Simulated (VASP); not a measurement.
# Hf2CO2 in VASP: single point with PBEsol

Aim: the single point of Hf2CO2 with PBEsol.

Program: VASP 6.6.1. These are calculated values, not measurements. Logs are shortened: lines on timing, memory, paths and dates and some standing lists are left out, and cuts for length are marked.

**1. The cell of the first run**

The cell holds a sheet with vacuum, 5 atoms: a = 3.252 Å, b = 3.252 Å, c = 20.597 Å, α = 90.00°, β = 90.00°, γ = 120.00°.

**2. Single point, PBEsol**

Input file INCAR:

```
SYSTEM = Hf2CO2
PREC     = Accurate       ! precision mode
ENCUT    = 520            ! plane-wave cutoff, eV
EDIFF    = 1E-6           ! SCF threshold, eV
ISMEAR   = 0              ! smearing method
SIGMA    = 0.03           ! smearing width, eV
LREAL    = .False.        ! projectors in reciprocal space
LASPH    = .True.         ! aspherical terms in the spheres
NELM     = 120            ! most SCF steps
ALGO     = Normal         ! electronic algorithm
ISIF     = 2              ! what is computed and relaxed
LWAVE    = .False.        ! write WAVECAR
LCHARG   = .True.         ! write CHGCAR
LDIPOL   = .True.       
IDIPOL   = 3            
DIPOL    = 0.5 0.5 0.500
GGA      = PS             ! functional
LELF     = .True.         ! ELF
LVHAR    = .True.       
LVACPOTAV= .True.       
NBANDS   = 26             ! bands
GGA_COMPAT= .False.      
NELMDL   = -8
```

Input file KPOINTS:

```
Automatic mesh
0
Gamma
  12 12 1
  0 0 0
```

Input file POSCAR:

```
Hf2CO2
1.0
    3.2524950962      0.0000000000      0.0000000000
   -1.6262475481      2.8167433790      0.0000000000
    0.0000000000      0.0000000000     20.5968605446
O Hf C
2 2 1
Direct
    0.6666666667      0.3333333333      0.3884087083
    0.3333333333      0.6666666667      0.6115912917
    0.3333333333      0.6666666667      0.4332325740
    0.6666666667      0.3333333333      0.5667674260
    0.0000000000      0.0000000000      0.5000000000
```

Potentials or basis: VASP PAW PBE potentials, release 64 (O, Hf_pv, C).

Run with:

```console
> cat potpaw_PBE.64/O/POTCAR potpaw_PBE.64/Hf_pv/POTCAR potpaw_PBE.64/C/POTCAR > POTCAR
> mpirun -np 1 vasp_std > vasp.out
```

OUTCAR:

```text
SYSTEM = Hf2CO2
   PREC = Accurate
   ENCUT = 520
   EDIFF = 1E-6
   ISMEAR = 0
   LREAL = .False.
   LASPH = .True.
   NELM = 120
   ISIF = 2
   GGA = PS
   NELMDL = -8

 ion  position               nearest neighbor table
   1  0.667  0.333  0.388-   3 2.09   3 2.09   3 2.09
   2  0.333  0.667  0.612-   4 2.09   4 2.09   4 2.09
   3  0.333  0.667  0.433-   1 2.09   1 2.09   1 2.09   5 2.33   5 2.33   5 2.33   4 3.33   4 3.33
                             4 3.33
   4  0.667  0.333  0.567-   2 2.09   2 2.09   2 2.09   5 2.33   5 2.33   5 2.33   3 3.33   3 3.33
                             3 3.33
   5  0.000  0.000  0.500-   3 2.33   4 2.33   4 2.33   3 2.33   4 2.33   3 2.33

  LATTYP: Found a hexagonal cell.
 ALAT       =     3.2524950962
 C/A-ratio  =     6.3326338504

  Lattice vectors:

 A1 = (   3.2524950962,   0.0000000000,   0.0000000000)
 A2 = (  -1.6262475481,   2.8167433790,   0.0000000000)
 A3 = (   0.0000000000,   0.0000000000,  20.5968605446)

Analysis of symmetry for initial positions (statically):
=====================================================================
 Subroutine PRICEL returns:
 Original cell was already a primitive cell.

 Routine SETGRP: Setting up the symmetry group for a
 hexagonal supercell.

 Subroutine GETGRP returns: Found 12 space group operations
 (whereof 12 operations were pure point group operations)
 out of a pool of 24 trial point group operations.

The static configuration has the point symmetry D_3d.

Analysis of symmetry for dynamics (positions and initial velocities):
=====================================================================
 Subroutine PRICEL returns:
 Original cell was already a primitive cell.

 Routine SETGRP: Setting up the symmetry group for a
 hexagonal supercell.

 Subroutine GETGRP returns: Found 12 space group operations
 (whereof 12 operations were pure point group operations)
 out of a pool of 24 trial point group operations.

The dynamic configuration has the point symmetry D_3d.

 Subroutine INISYM returns: Found 12 space group operations
 (whereof 12 operations are pure point group operations),
 and found     1 'primitive' translations

----------------------------------------------------------------------------------------

                                     Primitive cell

  volume of cell :     188.6970

  direct lattice vectors                    reciprocal lattice vectors
     3.252495096  0.000000000  0.000000000     0.307456267  0.177509958  0.000000000
    -1.626247548  2.816743379  0.000000000     0.000000000  0.355019917  0.000000000
     0.000000000  0.000000000 20.596860545     0.000000000  0.000000000  0.048551089

  length of vectors
     3.252495096  3.252495096 20.596860545     0.355019917  0.355019917  0.048551089

  position of ions in fractional coordinates (direct lattice)
     0.666666667  0.333333333  0.388408708
     0.333333333  0.666666667  0.611591292
     0.333333333  0.666666667  0.433232574
     0.666666667  0.333333333  0.566767426
     0.000000000  0.000000000  0.500000000

  ion indices of the primitive-cell ions
   primitive index   ion index
                 1           1
                 2           2
                 3           3
                 4           4
                 5           5

----------------------------------------------------------------------------------------

 KPOINTS: Automatic mesh

Automatic generation of k-mesh.
 Grid dimensions read from file:
 generate k-points for:   12   12    1

 Generating k-lattice:

  Cartesian coordinates                     Fractional coordinates (reciprocal lattice)
     0.025621356  0.014792497  0.000000000     0.083333333  0.000000000  0.000000000
     0.000000000  0.029584993  0.000000000     0.000000000  0.083333333  0.000000000
     0.000000000  0.000000000  0.048551089     0.000000000  0.000000000  1.000000000

  Length of vectors
     0.029584993  0.029584993  0.048551089

  Shift w.r.t. Gamma in fractional coordinates (k-lattice)
     0.000000000  0.000000000  0.000000000

 Subroutine IBZKPT returns following result:
 ===========================================

 Found     19 irreducible k-points:

 Following reciprocal coordinates:
            Coordinates               Weight
  0.000000  0.000000  0.000000      1.000000
  0.083333  0.000000  0.000000      6.000000
  0.166667  0.000000  0.000000      6.000000
  0.250000  0.000000  0.000000      6.000000
  0.333333  0.000000  0.000000      6.000000
  0.416667  0.000000  0.000000      6.000000
[... 11 lines left out ...]
  0.333333  0.250000  0.000000     12.000000
  0.333333  0.333333  0.000000      2.000000
   k-points           NKPTS =     19   k-points in BZ     NKDIM =     19   number of bands    NBANDS=     26
   number of dos      NEDOS =    301   number of ions     NIONS =      5
   total plane-waves  NPLWV =  92160
   dimension x,y,z NGX =    24 NGY =   24 NGZ =  160
   dimension x,y,z NGXF=    48 NGYF=   48 NGZF=  320
   ions per type =               2   2   1
   NGX,Y,Z   is equivalent  to a cutoff of  12.27, 12.27, 12.91 a.u.
   NGXF,Y,Z  is equivalent  to a cutoff of  24.53, 24.53, 25.83 a.u.
 SYSTEM =  Hf2CO2
   PREC   = accura    normal or accurate (medium, high low for compatibility)
   ISTART =      0    job   : 0-new  1-cont  2-samecut
   ICHARG =      2    charge: 1-file 2-atom 10-const
   ISPIN  =      1    spin polarized calculation?
   LNONCOLLINEAR =      F non collinear calculations
   LSORBIT =      F    spin-orbit coupling
   LASPH  =      T    aspherical Exc in radial PAW
   ENCUT  =  520.0 eV  38.22 Ry    6.18 a.u.   6.05  6.05 38.30*2*pi/ulx,y,z
   NELM   =    120;   NELMIN=  2; NELMDL= -8     # of ELM steps
   EDIFF  = 0.1E-05   stopping-criterion for ELM
   LREAL  =      F    real-space projection
   EDIFFG = 0.1E-04   stopping-criterion for IOM
   NSW    =      0    number of steps for IOM
   IBRION =     -1    ionic relax: 0-MD 1-quasi-New 2-CG
   NFREE  =      0    steps in history (QN), initial steepest desc. (CG)
   ISIF   =      2    stress and relaxation
   ISYM   =      2    0-nonsym 1-usesym 2-fastsym
   POTIM  = 0.5000    time-step for ionic-motion
   TEBEG  =    0.0;   TEEND  =   0.0 temperature during run
   PSTRESS=    0.0 pullay stress
   NELECT =      36.0000    total number of electrons
   NUPDOWN=      -1.0000    fix difference up-down
   EMIN   =  10.00;   EMAX   =-10.00  energy-range for DOS
   EFERMI =   0.00;   METHOD = LEGACY
   ISMEAR =     0;   SIGMA  =   0.03  broadening in eV -4-tet -1-fermi 0-gaus
   EFERMI_NEDOS =   21; number of points for ismear=-14 and -15
   IALGO  =     38    algorithm
   IMIX   =      4    mixing-type and parameters
     AMIX     =   0.40;   BMIX     =  1.00
     AMIX_MAG =   1.60;   BMIX_MAG =  1.00
  volume/ion in A,a.u.               =      37.74       254.68
  Fermi-wavevector in a.u.,A,eV,Ry     =   0.942441  1.780955 12.084618  0.888194
  Thomas-Fermi vector in A             =   2.070050
   LORBIT       =      0    0 simple, 1 ext, 2 COOP (PROOUT), +10 PAW based schemes
   GGA     = PS    functional components
   LHFCALC =     F    Hartree Fock is set to
   AEXX    =    0.0000 exact exchange contribution
   IVDW    =     0    specifies the selected vdW correction
   LEPSILON=     F    determine dielectric tensor
   LRPA    =     F    only Hartree local field effects (RPA)
 non-spin polarized calculation
 Gauss-broadening in eV      SIGMA  =   0.03
  energy-cutoff  :      520.00
  volume of cell :      188.70
 maximum number of plane-waves:      5154
   NGX = 13   NGY = 13   NGZ = 77

 dipolmoment           0.000000      0.000000      0.000000 electrons x Angstroem

 number of electron      36.0000007 magnetization

 dipolmoment           0.000000      0.000000     -0.000000 electrons x Angstroem

 Free energy of the ion-electron system (eV)
  ---------------------------------------------------
  ext. energy  EPLUGINS =         0.00000000
  ---------------------------------------------------
  free energy    TOTEN  =       -52.96150066 eV

  energy without entropy =      -52.96150066  energy(sigma->0) =      -52.96150066

 E-fermi :  -1.8361     XC(G=0):  -4.3221

 val. band max:       -1.9983667133   @ k =   0.0000   0.0000   0.0000
 cond. band min:      -1.0433031413   @ k =   0.5000   0.0000   0.0000
 fundamental gap:      0.9550635721
 Fermi energy:        -1.8360622852

 k-point     1 :       0.0000    0.0000    0.0000
  band No.  band energies     occupation
      1     -32.7053      2.00000
      2     -32.4150      2.00000
      3     -32.1969      2.00000
      4     -32.1969      2.00000
      5     -32.1697      2.00000
      6     -32.1697      2.00000
[... 18 lines left out ...]
     25       2.3264      0.00000
     26       3.3090      0.00000

 k-point     2 :       0.0833    0.0000    0.0000
  band No.  band energies     occupation
      1     -32.6914      2.00000
      2     -32.4220      2.00000
      3     -32.2364      2.00000
      4     -32.2199      2.00000
      5     -32.2086      2.00000
      6     -32.1772      2.00000
[... 18 lines left out ...]
     25       2.4340      0.00000
     26       3.3638      0.00000

 k-point     3 :       0.1667    0.0000    0.0000
  band No.  band energies     occupation
      1     -32.6524      2.00000
      2     -32.4740      2.00000
      3     -32.3604      2.00000
      4     -32.3026      2.00000
      5     -32.2394      2.00000
      6     -32.1987      2.00000
[... 427 lines left out ...]
 k-point    18 :       0.3333    0.2500    0.0000
  band No.  band energies     occupation
      1     -32.8099      2.00000
      2     -32.7818      2.00000
      3     -32.5644      2.00000
      4     -32.4882      2.00000
      5     -32.4122      2.00000
      6     -32.3505      2.00000
[... 18 lines left out ...]
     25       4.9720      0.00000
     26       5.8859      0.00000

 k-point    19 :       0.3333    0.3333    0.0000
  band No.  band energies     occupation
      1     -32.7635      2.00000
      2     -32.7635      2.00000
      3     -32.6348      2.00000
      4     -32.5395      2.00000
      5     -32.3775      2.00000
      6     -32.3775      2.00000
[... 18 lines left out ...]
     25       5.4234      0.00000
     26       5.4234      0.00000

------------------------ aborting loop because EDIFF is reached ----------------------------------------

  FORCE on cell =-STRESS in cart. coord.  units (eV):
  Direction    XX          YY          ZZ          XY          YZ          ZX
  --------------------------------------------------------------------------------------
  -------------------------------------------------------------------------------------
  Total       -1.5670714     -1.5670714     -1.1485490     -0.0000000      0.0000000      0.0000000
  in kB      -13.3055983    -13.3055983     -9.7520323     -0.0000000      0.0000000      0.0000000
  external PRESSURE =     -12.1210763 kB  Pullay stress =       0.0000000 kB

 VOLUME and BASIS-vectors are now :
 -----------------------------------------------------------------------------
  energy-cutoff  :      520.00
  volume of cell :      188.70
      direct lattice vectors                 reciprocal lattice vectors
     3.252495096  0.000000000  0.000000000     0.307456267  0.177509958  0.000000000
    -1.626247548  2.816743379  0.000000000     0.000000000  0.355019917  0.000000000
     0.000000000  0.000000000 20.596860545     0.000000000  0.000000000  0.048551089

 POSITION                                       TOTAL-FORCE (eV/Angst)
 -----------------------------------------------------------------------------------
      1.62625      0.93891      8.00000         0.000000     -0.000000      0.185479
     -0.00000      1.87783     12.59686         0.000000      0.000000     -0.185479
     -0.00000      1.87783      8.92323         0.000000     -0.000000      0.086617
      1.62625      0.93891     11.67363        -0.000000      0.000000     -0.086617
      0.00000      0.00000     10.29843         0.000000      0.000000      0.000000
 -----------------------------------------------------------------------------------
    total drift:                                0.000000      0.000000     -0.000000

  FREE ENERGIE OF THE ION-ELECTRON SYSTEM (eV)
  ---------------------------------------------------
  free  energy   TOTEN  =       -52.9615006645 eV

  energy  without entropy=      -52.9615006645  energy(sigma->0) =      -52.96150066

 vacuum level on the upper side and lower side of the slab         3.364         3.364
```

It took 1.9 min on 1 thread of Intel Xeon 8481C, shared host; peak memory 0.34 GiB.

Results:

| Quantity | Value |
| --- | --- |
| Free energy | -52.9615 eV |
| Largest force | 0.185 eV/Å |
| Band gap on the k mesh | 0.96 eV (least direct gap 2.11 eV) |

Forces in eV/Å, atoms in the order of the input:
```
O    0.000  0.000  0.185
O    0.000  0.000 -0.185
Hf   0.000  0.000  0.087
Hf   0.000  0.000 -0.087
C    0.000  0.000  0.000
```

Levels at points of the mesh, in eV from the valence-band top:
```csv
k point,band 16,band 17,band 18,band 19,band 20,band 21
"(0.00, 0.00, 0.00)",-1.48,0.00,0.00,2.22,2.22,2.57
"(0.50, 0.00, 0.00)",-3.11,-1.53,-1.16,0.96,3.51,4.68
```

Caveat: the PAW data sets were made with another functional, which shifts forces and pressure a little; spin-orbit coupling is left out, which moves the levels of the heavy elements.
